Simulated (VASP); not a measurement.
Calculation: PBE GGA, VASP's PBE PAW potentials (set 64) (plane waves; VASP).

Input for VASP

**POSCAR**
```
ZnF2
1
    4.7000000000     0.0000000000     0.0000000000
    0.0000000000     4.7000000000     0.0000000000
    0.0000000000     0.0000000000     3.1300000000
Zn F
2 4
Direct
  0.0000000000   0.0000000000   0.0000000000
  0.5000000000   0.5000000000   0.5000000000
  0.3030000000   0.3030000000   0.0000000000
  0.8030000000   0.1970000000   0.5000000000
  0.1970000000   0.8030000000   0.5000000000
  0.6970000000   0.6970000000   0.0000000000
```

**INCAR**
```
GGA  =  PE
ALGO  =  Normal
NELM  =  100   # most electronic steps
PREC  =  Accurate
EDIFF  =  1E-6   # SCF stop (eV)
LWAVE  =  .FALSE.
LCHARG  =  .FALSE.
LREAL  =  .FALSE.   # projection in real space or not
LASPH  =  .TRUE.   # aspherical one-centre terms
ISMEAR  =  -1   # Fermi-Dirac
SIGMA  =  0.01
LMAXMIX  =  4
SYSTEM  =  ZnF2
ISIF  =  2   # forces and stress, cell fixed
ENCUT  =  400
```

### KPOINTS
```
Automatic mesh
0
Gamma
5 5 7
0 0 0
```

POTCAR, in this order: Zn F (PBE.64 set). Program: vasp_std.

Output of the run:

**OUTCAR**
```
 ion  position               nearest neighbor table
   1  0.000  0.000  0.000-   3 2.01   6 2.01   5 2.04   4 2.04   4 2.04   5 2.04
   2  0.500  0.500  0.500-   4 2.01   5 2.01   3 2.04   6 2.04   3 2.04   6 2.04
   3  0.303  0.303  0.000-   1 2.01   2 2.04   2 2.04
   4  0.803  0.197  0.500-   2 2.01   1 2.04   1 2.04
   5  0.197  0.803  0.500-   2 2.01   1 2.04   1 2.04
   6  0.697  0.697  0.000-   1 2.01   2 2.04   2 2.04
  LATTYP: Found a simple tetragonal cell.
 ALAT       =     4.7000000000
 C/A-ratio  =     0.6659574468
 Subroutine PRICEL returns:
 Original cell was already a primitive cell.
 Subroutine GETGRP returns: Found 16 space group operations
The static configuration has the point symmetry D_2h.
 The point group associated with its full space group is D_4h.
The dynamic configuration has the point symmetry D_2h.
 Subroutine INISYM returns: Found 16 space group operations
 Subroutine IBZKPT returns following result:
 Found     24 irreducible k-points:

 Following reciprocal coordinates:
            Coordinates               Weight
  0.000000  0.000000  0.000000      1.000000
  0.200000  0.000000  0.000000      4.000000
  0.400000  0.000000  0.000000      4.000000
  0.200000  0.200000  0.000000      4.000000
  0.400000  0.200000  0.000000      8.000000
  0.400000  0.400000  0.000000      4.000000
  0.000000  0.000000  0.142857      2.000000
  0.200000  0.000000  0.142857      8.000000
  0.400000  0.000000  0.142857      8.000000
  0.200000  0.200000  0.142857      8.000000
  0.400000  0.200000  0.142857     16.000000
  0.400000  0.400000  0.142857      8.000000
  0.000000  0.000000  0.285714      2.000000
  0.200000  0.000000  0.285714      8.000000
  0.400000  0.000000  0.285714      8.000000
  0.200000  0.200000  0.285714      8.000000
  0.400000  0.200000  0.285714     16.000000
  0.400000  0.400000  0.285714      8.000000
...
```

**OSZICAR**
```
       N       E                     dE             d eps       ncg     rms          rms(c)
DAV:   1     0.546718204589E+03    0.54672E+03   -0.23924E+04  1488   0.194E+03
DAV:   2     0.327743889403E+02   -0.51394E+03   -0.49380E+03  1635   0.485E+02
DAV:   3    -0.247693458020E+02   -0.57544E+02   -0.57252E+02  1747   0.179E+02
DAV:   4    -0.258317353588E+02   -0.10624E+01   -0.10618E+01  1698   0.268E+01
DAV:   5    -0.258409911312E+02   -0.92558E-02   -0.92553E-02  1740   0.237E+00    0.147E+01
DAV:   6    -0.231689223065E+02    0.26721E+01   -0.75258E+00  2451   0.447E+01    0.912E+00
DAV:   7    -0.232564863510E+02   -0.87564E-01   -0.20845E+00  1509   0.103E+01    0.551E+00
DAV:   8    -0.232778709097E+02   -0.21385E-01   -0.68859E-01  2334   0.190E+01    0.186E+00
DAV:   9    -0.232206520145E+02    0.57219E-01   -0.17091E-01  2557   0.134E+01    0.394E-01
DAV:  10    -0.232225662692E+02   -0.19143E-02   -0.70957E-02  2238   0.464E+00    0.236E-01
DAV:  11    -0.232225166963E+02    0.49573E-04   -0.10470E-02  2047   0.163E+00    0.859E-02
DAV:  12    -0.232227272898E+02   -0.21059E-03   -0.22873E-03  1572   0.365E-01    0.615E-02
DAV:  13    -0.232226486818E+02    0.78608E-04   -0.29165E-04  1806   0.331E-01    0.958E-03
DAV:  14    -0.232226483526E+02    0.32917E-06   -0.24679E-05  1791   0.173E-01    0.671E-03
DAV:  15    -0.232226485127E+02   -0.16010E-06   -0.13385E-05  2040   0.813E-02    0.354E-03
DAV:  16    -0.232226484630E+02    0.49715E-07   -0.94844E-07   951   0.727E-03
   1 F= -.23222648E+02 E0= -.23222648E+02  d E =-.339571E-15
```

OUTCAR:
```
------------------------ aborting loop because EDIFF is reached ----------------------------------------
  FORCE on cell =-STRESS in cart. coord.  units (eV):
  Direction    XX          YY          ZZ          XY          YZ          ZX
  --------------------------------------------------------------------------------------
  Total       -1.7232858     -1.7232858     -1.2173224     -0.0000000      0.0000000      0.0000000
  in kB      -39.9326230    -39.9326230    -28.2082489     -0.0000000      0.0000000      0.0000000
  external PRESSURE =     -36.0244983 kB  Pullay stress =       0.0000000 kB
  volume of cell :       69.14
      direct lattice vectors                 reciprocal lattice vectors
     4.700000000  0.000000000  0.000000000     0.212765957  0.000000000  0.000000000
     0.000000000  4.700000000  0.000000000     0.000000000  0.212765957  0.000000000
     0.000000000  0.000000000  3.130000000     0.000000000  0.000000000  0.319488818
 POSITION                                       TOTAL-FORCE (eV/Angst)
 -----------------------------------------------------------------------------------
      0.00000      0.00000      0.00000         0.000000      0.000000      0.000000
      2.35000      2.35000      1.56500         0.000000      0.000000      0.000000
      1.42410      1.42410      0.00000        -0.030497     -0.030497     -0.000000
      3.77410      0.92590      1.56500        -0.030497      0.030497      0.000000
      0.92590      3.77410      1.56500         0.030497     -0.030497     -0.000000
      3.27590      3.27590      0.00000         0.030497      0.030497      0.000000
 -----------------------------------------------------------------------------------
    total drift:                                0.000000      0.000000     -0.000000
  FREE ENERGIE OF THE ION-ELECTRON SYSTEM (eV)
  ---------------------------------------------------
  free  energy   TOTEN  =       -23.2226484630 eV

  energy  without entropy=      -23.2226484630  energy(sigma->0) =      -23.22264846
```
(Selected blocks of OUTCAR.)

At this cut-off the stress carries a Pulay error, which pulls relaxed volumes low.

The structure is a typed ZnF2 crystal (P4_2/mnm). The cell was not relaxed at this level.
